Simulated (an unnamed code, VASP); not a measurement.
# Cross-check of W8Se (Se/W(110)) between VASP and the unnamed code

Wanted: the spread between two codes on one cell, functional and k mesh. Of the first pair: The structure shown is the start of the unnamed-code relaxation below; VASP solves that cell, so the two are compared at the walk's first step.

Program: the unnamed code. Level of theory: plane waves, with VASP 6.6.1 beside it; PBE. Results are calculated unless marked as measured.

### 1. Set-up

The cell holds 18 atoms: 16 W and 2 Se. Cell: a = 5.473 Å, b = 5.473 Å, c = 27.660 Å, α = 90.0°, β = 90.0°, γ = 70.5°. Vacuum lies along c.

### 2. The unnamed code: relaxation, PBE

The unnamed code runs on its default PAW (the set named soft_2) files.

The two programs are compared at the cell with which this relaxation starts, whose forces are those of its first step.

input.yaml reads:

```yaml
crystal:
  lattice:
    - [4.468914857, -3.16, 0.0]
    - [4.468914857, 3.16, 0.0]
    - [0.0, 0.0, 27.6599615893]
  atoms:
    - { symbol: W, position: [0.0, 0.0, 0.3253800614] }
    - { symbol: W, position: [0.25, 0.25, 0.4061631609] }
    - { symbol: W, position: [0.0, 0.0, 0.488315671] }
    - { symbol: W, position: [0.25, 0.25, 0.5675698984] }
    - { symbol: W, position: [0.0, 0.5, 0.3253800614] }
    - { symbol: W, position: [0.25, 0.75, 0.4061631609] }
    - { symbol: W, position: [0.0, 0.5, 0.488315671] }
    - { symbol: W, position: [0.25, 0.75, 0.5675698984] }
    - { symbol: W, position: [0.5, 0.0, 0.3253800614] }
    - { symbol: W, position: [0.75, 0.25, 0.4061631609] }
    - { symbol: W, position: [0.5, 0.0, 0.488315671] }
    - { symbol: W, position: [0.75, 0.25, 0.5675698984] }
    - { symbol: W, position: [0.5, 0.5, 0.3253800614] }
    - { symbol: W, position: [0.75, 0.75, 0.4061631609] }
    - { symbol: W, position: [0.5, 0.5, 0.488315671] }
    - { symbol: W, position: [0.75, 0.75, 0.5675698984] }
    - { symbol: Se, position: [0.25, 0.25, 0.6746199386] }
    - { symbol: Se, position: [0.75, 0.75, 0.6746199386] }
kpoints:
  mp_grid: { grid: [6, 6, 1] }
hamiltonian:
  xc: pbe
scf:
  occupations: { method: fermi_dirac, width: 0.1 }
  convergence: { dr2_threshold: 1.0e-08 }
efield:
  axis: 3
  dipole_correction: true
  ramp_position: 0.97
  ramp_width: 0.06
relax:
  f_tol: 0.02
  max_steps: 60
  constraints: [{ sites: [0, 1, 4, 5, 8, 9, 12, 13] }]
output:
  bader: true
  dos: { projected: true, e_range: [-8, 4] }
  write_potential: true
  write_density: true
  volumetric_format: npy
```

Run with:

```bash
$ dft run input.yaml --threads 4 --pin off --max-ram 6144MiB --backend cpu --events-out ev --progress --plain --runs-dir out
```

Numbers of over 12 decimals in the logs are rounded to 6 here.

Output:

```text
Engine: dft, aarch64-unknown-linux-gnu
Pseudopotentials: kind: paw
Pseudopotential: W, paw, valence charge 14, recommended cutoff 420 eV (normal), W.paw
Pseudopotential: Se, paw, valence charge 16, recommended cutoff 420 eV (normal), Se.paw
Functional definition: PBE
  parameter kappa = 0.804
  parameter beta = 0.066725
  exchange = pbe_x(kappa = kappa, mu = beta*pi^2/3)
  correlation = pbe_c(beta = beta)
Crystal: 18 atoms, lattice volume = 781.215 Å³
Basis set: ecut = 420 eV, 15269 PW (Γ), exchange–correlation on 80×80×384 points (8 copies of the dense FFT grid, shifted against one another)
Bands: 154, of which v1, the nominal top of the filled ones, is band 128 counted from 1 (127 counted from 0)
Symmetry: 8 space group operations
Space group: Pmm2 (ITA 25), of the structure as read, at distance tolerance 9.2e-5 Å
k-points: 13 of 36
Non-local potential: W, projectors of the file, l = 0: 3, l = 1: 2, l = 2: 2, l = 3: 1
Non-local potential: Se, projectors of the file, l = 0: 2, l = 1: 2, l = 2: 3, l = 3: 1
PAW form: soft (Blöchl's): semilocal exchange-correlation on the pseudo side does not see the compensation charge
PAW one-centre angular grid: W, 590 points (default); XC on 64 Gauss nodes
PAW one-centre angular grid: Se, 590 points (default); XC on 64 Gauss nodes
Initial density: superposition of atomic densities (neutral atoms: chi_scale 0, normalization atom), corrected by the library's trained network
Initial wavefunctions: pseudopotential atomic-orbital guess
Functional: x = pbe(κ = 0.804, μ = 0.219515), c = pbe(β = 0.066725)
SCF iter   1: F=—  HF=-177084.985751 eV  |F-HF|=—  |Δ(HF+E_count)|=         —  Δρ=1.05e-2  dr2=1.16e1  ethr=1.77e-3  p=-0.016 e·Å  D=-3.66e-3 V/Å  ΔV_dip=0.10 eV  dr2_dipole=5.04e0  V_vac-E_F(+/−)=5.24/5.14 eV  ⟨swp⟩=9.9  Hψ=9680  notcnv=0
efield: sawtooth ramp at fractional position 0.9700 (set: `efield.ramp_position`, or a place that a band, a saddle search or an elastic batch's reference lends), width 0.0600; the density the first Hamiltonian is built on has a dipole p = -0.016 e·Å; the dipole correction subtracts the counter field D = -3.66e-3 V/Å, which shifts the + side's vacuum level by +0.10 eV against the − side's; the planar-averaged density in the ramp window peaks in size at 1.3e-5 e/Å³
preconditioner: auto → LDOS  [metal: Δε(μ)=0.013 eV  Ē_g=4.914 eV  σ=0.100 eV  W_gap=0.03  n_scr=134 (ndim 8)  ℏωp=13.8 eV  f_vac=0.536  D(μ)=12.79/eV (n_scr^D=76)  β→1.0]
SCF iter   2: F=—  HF=-177084.620461 eV  |F-HF|=—  |Δ(HF+E_count)|=   3.65e-1  Δρ=4.96e-3  dr2=1.31e0  ethr=1.77e-3  p=-0.139 e·Å  D=-3.22e-2 V/Å  ΔV_dip=0.89 eV  dr2_dipole=1.91e-3  V_vac-E_F(+/−)=5.81/4.92 eV  ⟨swp⟩=3.7  Hψ=3140  notcnv=0  defer=1
SCF iter   3: F=—  HF=-177084.547995 eV  |F-HF|=—  |Δ(HF+E_count)|=   7.25e-2  Δρ=1.55e-3  dr2=9.03e-2  ethr=5.10e-4  p=-0.121 e·Å  D=-2.80e-2 V/Å  ΔV_dip=0.77 eV  dr2_dipole=5.92e-4  V_vac-E_F(+/−)=5.67/4.90 eV  ⟨swp⟩=3.1  Hψ=3038  notcnv=0
SCF iter   4: F=—  HF=-177084.540606 eV  |F-HF|=—  |Δ(HF+E_count)|=   7.39e-3  Δρ=4.72e-4  dr2=4.37e-3  ethr=3.53e-5  p=-0.125 e·Å  D=-2.89e-2 V/Å  ΔV_dip=0.80 eV  dr2_dipole=2.70e-4  V_vac-E_F(+/−)=5.70/4.90 eV  ⟨swp⟩=2.2  Hψ=2771  notcnv=0
SCF iter   5: F=—  HF=-177084.540051 eV  |F-HF|=—  |Δ(HF+E_count)|=   5.55e-4  Δρ=1.15e-4  dr2=1.54e-4  ethr=1.71e-6  p=-0.126 e·Å  D=-2.92e-2 V/Å  ΔV_dip=0.81 eV  dr2_dipole=8.94e-6  V_vac-E_F(+/−)=5.70/4.89 eV  ⟨swp⟩=3.0  Hψ=3124  notcnv=0
SCF iter   6: F=—  HF=-177084.540104 eV  |F-HF|=—  |Δ(HF+E_count)|=   5.28e-5  Δρ=4.65e-5  dr2=2.55e-5  ethr=6.00e-8  p=-0.127 e·Å  D=-2.94e-2 V/Å  ΔV_dip=0.81 eV  dr2_dipole=1.73e-7  V_vac-E_F(+/−)=5.70/4.89 eV  ⟨swp⟩=3.0  Hψ=3069  notcnv=0
SCF iter   7: F=—  HF=-177084.540037 eV  |F-HF|=—  |Δ(HF+E_count)|=   6.72e-5  Δρ=1.38e-5  dr2=5.69e-6  ethr=9.98e-9  p=-0.127 e·Å  D=-2.95e-2 V/Å  ΔV_dip=0.82 eV  dr2_dipole=1.90e-7  V_vac-E_F(+/−)=5.70/4.89 eV  ⟨swp⟩=2.3  Hψ=2791  notcnv=0
SCF iter   8: F=—  HF=-177084.540835 eV  |F-HF|=—  |Δ(HF+E_count)|=   7.98e-4  Δρ=4.09e-6  dr2=5.23e-7  ethr=2.22e-9  p=-0.128 e·Å  D=-2.95e-2 V/Å  ΔV_dip=0.82 eV  dr2_dipole=2.06e-8  V_vac-E_F(+/−)=5.70/4.89 eV  ⟨swp⟩=2.5  Hψ=2999  notcnv=0
SCF iter   9: F=—  HF=-177084.540835 eV  |F-HF|=—  |Δ(HF+E_count)|=   1.68e-7  Δρ=1.49e-6  dr2=5.42e-8  ethr=2.04e-10  p=-0.128 e·Å  D=-2.96e-2 V/Å  ΔV_dip=0.82 eV  dr2_dipole=1.53e-8  V_vac-E_F(+/−)=5.70/4.89 eV  ⟨swp⟩=3.2  Hψ=3745  notcnv=0
SCF iter  10: F=—  HF=-177084.540836 eV  |F-HF|=—  |Δ(HF+E_count)|=   4.56e-8  Δρ=7.61e-7  dr2=1.19e-8  ethr=3.91e-12  p=-0.128 e·Å  D=-2.96e-2 V/Å  ΔV_dip=0.82 eV  dr2_dipole=2.24e-10  V_vac-E_F(+/−)=5.70/4.88 eV  ⟨swp⟩=12.8  Hψ=15810  notcnv=0
[...]
atom   8  W     -0.00000000    -0.00000000     0.00175708
  atom   9  W     -0.00000000     0.00000000     0.27046540
  atom  10  W      0.00000000     0.00000000    -0.47001031
  atom  11  W      0.00000000    -0.00000000    -0.00030308
  atom  12  W     -0.00000000    -0.00000000     0.00175708
  atom  13  W     -0.00000000     0.00000000     0.41489176
  atom  14  W      0.00000000    -0.00000000    -0.21456845
  atom  15  W      0.00000000     0.00000000    -0.00104468
  atom  16  W     -0.00000000     0.00000000     0.00589081
  atom  17  Se     0.00000000    -0.00000000    -0.00710428
  atom  18  Se     0.00000000    -0.00000000    -0.00710428
  max |Σ_I F_I| component: 5.15e-5 eV/Å
--- Band table (eV; the first three rows and the last of 13) ---
  k-point 0: bands = [... 124 lower, 5.2523, 5.5583, 5.7625, 5.7699, 5.7989, 5.8051, 5.8826, 6.1201, ... 22 higher]
  k-point 1: bands = [... 124 lower, 4.9876, 5.1168, 5.3578, 5.4266, 5.5894, 5.6745, 5.7056, 6.0050, ... 22 higher]
  k-point 2: bands = [... 124 lower, 4.1813, 4.6139, 4.7037, 4.7475, 4.9789, 5.0902, 5.4905, 5.5118, ... 22 higher]
  k-point 12: bands = [... 124 lower, 4.0513, 4.0855, 4.2431, 4.3441, 4.3575, 4.4663, 4.6645, 4.7646, ... 22 higher]
--- Relaxed structure (6 steps of the walk, 6 accepted, 0 SCFs on fresh bases) ---
  F+E_penalty+E_count = -177086.36170345 eV   max|allowed force component| = 7.104e-3 eV/Å
  atoms:
    - { symbol: W, position: [0.0, 0.0, 0.325380] }
    - { symbol: W, position: [0.25, 0.25, 0.406163] }
    - { symbol: W, position: [-1.1402563555841833e-19, -1.1402563555841847e-19, 0.488979] }
    - { symbol: W, position: [0.25, 0.25, 0.569967] }
    - { symbol: W, position: [-5.551115123125783e-17, 0.5, 0.325380] }
    - { symbol: W, position: [0.250000, 0.75, 0.406163] }
    - { symbol: W, position: [-5.551115123125783e-17, 0.5, 0.486929] }
    - { symbol: W, position: [0.250000, 0.75, 0.567523] }
    - { symbol: W, position: [0.5, -5.551115123125783e-17, 0.325380] }
    - { symbol: W, position: [0.75, 0.250000, 0.406163] }
    - { symbol: W, position: [0.5, -5.551115123125783e-17, 0.486929] }
    - { symbol: W, position: [0.75, 0.250000, 0.567523] }
    - { symbol: W, position: [0.5, 0.5, 0.325380] }
    - { symbol: W, position: [0.75, 0.75, 0.406163] }
    - { symbol: W, position: [0.5, 0.5, 0.488979] }
    - { symbol: W, position: [0.75, 0.75, 0.569967] }
    - { symbol: Se, position: [0.25, 0.25, 0.656642] }
    - { symbol: Se, position: [0.75, 0.75, 0.656642] }
--- Bader charges: 18 sites ---
  site symbol  charge [e]  shift [e]
     0      W     -0.0556     0.0000
     1      W      0.0506     0.0000
     2      W      0.0710     0.0000
     3      W      0.2149     0.0006
     4      W     -0.0621     0.0000
     5      W      0.0543     0.0000
     6      W      0.0107     0.0000
     7      W      0.1026     0.0000
     8      W     -0.0621     0.0000
     9      W      0.0543     0.0000
    10      W      0.0107     0.0000
    11      W      0.1026     0.0000
    12      W     -0.0556     0.0000
    13      W      0.0506     0.0000
    14      W      0.0710     0.0000
    15      W      0.2149     0.0006
    16     Se     -0.3864     0.0006
    17     Se     -0.3864     0.0006
  estimated error of the sums over rays = 8.5e-4 e
```

The job ended after 5.3 min (4 threads of Arm Neoverse V2, shared host; peak memory 3.4 GiB).

In the SCF lines HF is the Harris–Foulkes energy and dr2 the Hartree energy of the density residual, in eV; the loop may stop once dr2 is under the threshold and the program's other checks hold. Hψ counts applications of the Hamiltonian.

[end of part 1 of 3]

[Lines on the potential files, build, host, timing and source positions are cut from VASP's logs without a mark.]

[Logs are printed without paths, hosts, clocks, repeated set-up lines and the standing remarks that a program may print on its own settings, such as how far it seeks lower states.]

[Hosts, paths, dates, database ids (printed as entryN), source tags and the programs' standing remarks are cut or masked in the printed files.]

[VASP runs that did not converge can be left out without a line of their own.]
